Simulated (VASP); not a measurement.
VASP runs on RuAu3 (space group Fm-3m) share one base input (PBE GGA, plane waves, VASP's PBE PAW potentials (set 64)) and change the settings named in each case.

**KPOINTS**
```
Regular mesh
0
G
  6 6 6
0 0 0
```

**INCAR**
```
SYSTEM = RuAu3
PREC = Accurate
ENCUT = 300
EDIFF = 1E-6
NELM = 100
ALGO = Normal
LREAL = .FALSE.
LASPH = .TRUE.
ISMEAR = -1
SIGMA = 0.05
GGA = PE
LMAXMIX = 6
LWAVE = .FALSE.
LCHARG = .FALSE.
ISIF = 2
```

**POSCAR**
```
RuAu3
1
    0.0000000000     3.4489090000     3.4489090000
    3.4489090000     0.0000000000     3.4489090000
    3.4489090000     3.4489090000     0.0000000000
Ru Au
1 3
Direct
  0.0000000000   0.0000000000   0.0000000000
  0.5000000000   0.5000000000   0.5000000000
  0.2500000000   0.2500000000   0.2500000000
  0.7500000000   0.7500000000   0.7500000000
```

POTCAR, in this order: Ru_pv Au (PBE.64 set). Program: vasp_std.

```
change                                                                                                                                      E(σ→0) (eV/atom)  pressure (GPa)    −TS (eV)
------------------------------------------------------------------------------------------------------------------------------------------  ----------------  --------------  ----------
base run                                                                                                                                             -4.0473          -18.34     -0.0840
GGA removed, POTCAR Ru_pv Au (LDA.64 set)                                                                                                            -5.0366          -27.41     -0.0853
GGA_COMPAT = .FALSE., LNONCOLLINEAR = .TRUE., LSORBIT = .TRUE., MAGMOM = 0.0 0.0 0.0 0.0 0.0 0.0 0.0 0.0 0.0 0.0 0.0 0.0, program vasp_ncl           -4.2966      (withheld)     -0.0848
KPOINTS 4×4×4 Γ-centred mesh                                                                                                                         -4.0399          -18.04     -0.0823
```

The shifts of −TS with functional and spin-orbit coupling are no larger than its shift with the k-mesh, so they are not resolved here.

Q: Fill in the missing entry.

A: 
- GGA_COMPAT = .FALSE., LNONCOLLINEAR = .TRUE., LSORBIT = .TRUE., MAGMOM = 0.0 0.0 0.0 0.0 0.0 0.0 0.0 0.0 0.0 0.0 0.0 0.0, program vasp_ncl, pressure (GPa): -18.95

Energies of different potentials or functionals have different zeros.  Unless said otherwise, spin-orbit coupling is left out, though it shifts the bands of the heavy elements here. At 300 eV the pressure can carry a Pulay error.

Left out are runs that ran out of time, are held back, or changed the cell or the kind of run, fixed moments of cells without a moment, rows past the twelfth, gaps on odd meshes, pressures of charged cells and columns that move by less than the noise.

The structure was generated: RuAu3 was put into a hypothetical ordered structure. The cell was not relaxed, and the large negative pressures show that it is strongly stretched. No run started from a magnetic moment.
